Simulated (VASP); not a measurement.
All values below come from PBEsol GGA, VASP's PBE PAW potentials (set 64) (plane waves; VASP 6.6.1).

Input for VASP

POSCAR:
```
Ag
1
    0.0000000000     2.0227325839     2.0227325839
    2.0227325839     0.0000000000     2.0227325839
    2.0227325839     2.0227325839    -0.0000000000
Ag
1
Direct
  1.0000000000   1.0000000000   1.0000000000
```

**INCAR**
```
! general
SYSTEM  = Ag
PREC    = Accurate
ENCUT   = 400
LREAL   = .FALSE.
LASPH   = .TRUE.

! electronic loop
EDIFF   = 1E-8
NELM    = 100
ALGO    = Normal
LMAXMIX = 4

! smearing
ISMEAR  = 1
SIGMA   = 0.1

! functional
GGA     = PS

! ions
IBRION  = 1
NSW     = 30
ISIF    = 2
EDIFFG  = -0.001

! output
LWAVE   = .FALSE.
LCHARG  = .FALSE.
```

**KPOINTS**
```
Automatic mesh
0
Gamma
14 14 14
0 0 0
```

POTCAR, in this order: Ag (PBE.64 set). Program: vasp_std.

Output

OSZICAR:
```
       N       E                     dE             d eps       ncg     rms          rms(c)
DAV:   1     0.319828511762E+02    0.31983E+02   -0.49554E+03  2088   0.890E+02
DAV:   2    -0.341092197332E+01   -0.35394E+02   -0.34051E+02  1958   0.176E+02
DAV:   3    -0.366915769207E+01   -0.25824E+00   -0.25819E+00  2234   0.178E+01
DAV:   4    -0.366965097606E+01   -0.49328E-03   -0.49328E-03  2085   0.731E-01
DAV:   5    -0.366965404443E+01   -0.30684E-05   -0.30686E-05  2091   0.518E-02    0.600E+00
DAV:   6    -0.332493516922E+01    0.34472E+00   -0.16378E+00  1902   0.138E+01    0.354E+00
DAV:   7    -0.331328675112E+01    0.11648E-01   -0.14765E-02  1994   0.127E+00    0.198E+00
DAV:   8    -0.330895975401E+01    0.43270E-02   -0.76502E-04  1897   0.245E-01    0.928E-02
DAV:   9    -0.330896838962E+01   -0.86356E-05   -0.11073E-05  2174   0.313E-02    0.120E-02
DAV:  10    -0.330897208324E+01   -0.36936E-05   -0.20571E-06  2032   0.152E-02    0.693E-03
DAV:  11    -0.330897187768E+01    0.20556E-06   -0.10544E-07  2037   0.350E-03    0.295E-04
DAV:  12    -0.330897185662E+01    0.21057E-07   -0.17906E-09  1052   0.494E-04    0.172E-04
DAV:  13    -0.330897186051E+01   -0.38847E-08   -0.56723E-11   990   0.907E-05
   1 F= -.33089719E+01 E0= -.33090538E+01  d E =-.330897E+01
```

OUTCAR:
```
------------------------ aborting loop because EDIFF is reached ----------------------------------------
  FORCE on cell =-STRESS in cart. coord.  units (eV):
  Direction    XX          YY          ZZ          XY          YZ          ZX
  --------------------------------------------------------------------------------------
  Total        0.0091464      0.0091464      0.0091464      0.0000000      0.0000000      0.0000000
  in kB        0.8853482      0.8853482      0.8853482      0.0000000      0.0000000      0.0000000
  external PRESSURE =       0.8853482 kB  Pullay stress =       0.0000000 kB
  volume of cell :       16.55
      direct lattice vectors                 reciprocal lattice vectors
     0.000000000  2.022732584  2.022732584    -0.247190362  0.247190362  0.247190362
     2.022732584  0.000000000  2.022732584     0.247190362 -0.247190362  0.247190362
     2.022732584  2.022732584  0.000000000     0.247190362  0.247190362 -0.247190362
 POSITION                                       TOTAL-FORCE (eV/Angst)
 -----------------------------------------------------------------------------------
      0.00000      0.00000      0.00000        -0.000000     -0.000000     -0.000000
 -----------------------------------------------------------------------------------
    total drift:                               -0.000000     -0.000000     -0.000000
  FREE ENERGIE OF THE ION-ELECTRON SYSTEM (eV)
  ---------------------------------------------------
  free  energy   TOTEN  =        -3.3089718605 eV

  energy  without entropy=       -3.3092177101  energy(sigma->0) =       -3.30905381

 reached required accuracy - stopping structural energy minimisation
```
(Selected blocks of OUTCAR.)

### OUTCAR
```
 val. band max:        8.4506532545   @ k =   0.5000   0.0714   0.0000

 cond. band min:       8.6318491350   @ k =   0.5000   0.2143   0.0714


 Fermi energy:         8.5720188862

 k-point     1 :       0.0000    0.0000    0.0000
  band No.  band energies     occupation
      1       0.5971      2.00000
      2       3.7667      2.00000
      3       3.7667      2.00000
      4       3.7667      2.00000
      5       4.8701      2.00000
      6       4.8701      2.00000
      7      24.6974      0.00000
      8      28.4461      0.00000
      9      28.4461      0.00000

 k-point     2 :       0.0714    0.0000    0.0000
  band No.  band energies     occupation
      1       0.7601      2.00000
      2       3.7275      2.00000
      3       3.8129      2.00000
      4       3.8129      2.00000
      5       4.8521      2.00000
      6       4.8521      2.00000
      7      24.7353      0.00000
      8      27.1793      0.00000
      9      28.5281      0.00000

 k-point     3 :       0.1429    0.0000    0.0000
  band No.  band energies     occupation
      1       1.2169      2.00000
      2       3.6551      2.00000
      3       3.9191      2.00000
      4       3.9191      2.00000
      5       4.8312      2.00000
      6       4.8312      2.00000
      7      23.9033      0.00000
      8      25.7391      0.00000
      9      28.7072      0.00000

 k-point     4 :       0.2143    0.0000    0.0000
  band No.  band energies     occupation
      1       1.8092      2.00000
      2       3.7378      2.00000
      3       3.9874      2.00000
      4       3.9874      2.00000
      5       4.9033      2.00000
      6       4.9033      2.00000
      7      21.3696      0.00000
      8      25.5193      0.00000
      9      28.7615      0.00000

 k-point     5 :       0.2857    0.0000    0.0000
  band No.  band energies     occupation
      1       2.1520      2.00000
      2       3.9467      2.00000
      3       3.9467      2.00000
...
```

The crystal is Ag in the fcc structure, a metal: the band maximum and minimum printed around the Fermi energy are only the nearest levels on the k-mesh, not the edges of a gap. It was relaxed first. The start is the result of an earlier pass.
